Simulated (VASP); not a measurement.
Calculation: PBE GGA, VASP's PBE PAW potentials (set 64) (plane waves; VASP).

A VASP calculation is set up with these files.

**INCAR**
```
LMAXMIX  =  4   ! l cut-off of mixed one-centre charges
EDIFF  =  1E-7   ! SCF stop (eV)
SYSTEM  =  ZrN
ENCUT  =  520   ! plane-wave cut-off (eV)
NEDOS  =  601   ! DOS grid
LREAL  =  .False.
ISIF  =  2   ! forces and stress, cell fixed
NELM  =  100   ! most electronic steps
ALGO  =  Normal   ! blocked Davidson
GGA  =  PE   ! PBE
ISMEAR  =  -5
LASPH  =  .True.
LORBIT  =  11   ! lm-projected
LCHARG  =  .True.
PREC  =  Accurate
LWAVE  =  .False.
```

KPOINTS:
```
Regular mesh
0
gamma
 15 15 15
0 0 0
```

POSCAR:
```
ZrN
1
    0.0000000000     2.2978447759     2.2978447759
    2.2978447759     0.0000000000     2.2978447759
    2.2978447759     2.2978447759    -0.0000000000
Zr N
1 1
Direct
  0.0000000000   0.0000000000   0.0000000000
  0.5000000000   0.5000000000   0.5000000000
```

POTCAR, in this order: Zr_sv N (PBE.64 set). Program: vasp_std.

Question: What will the output report for the number of irreducible k-points (NKPTS), largest plane-wave count, number of space-group operations, FFT grid (NGX, NGY, NGZ)?

Answer: 
The number of irreducible k-points (NKPTS) comes out as 120, the largest plane-wave count comes out as 666 and the number of space-group operations is 48. The FFT grid (NGX, NGY, NGZ) is 24 × 24 × 24.

The compound is ZrN in the rock salt structure. It was relaxed first. The electron count is odd and the run is not spin-polarised, which forces a metal.
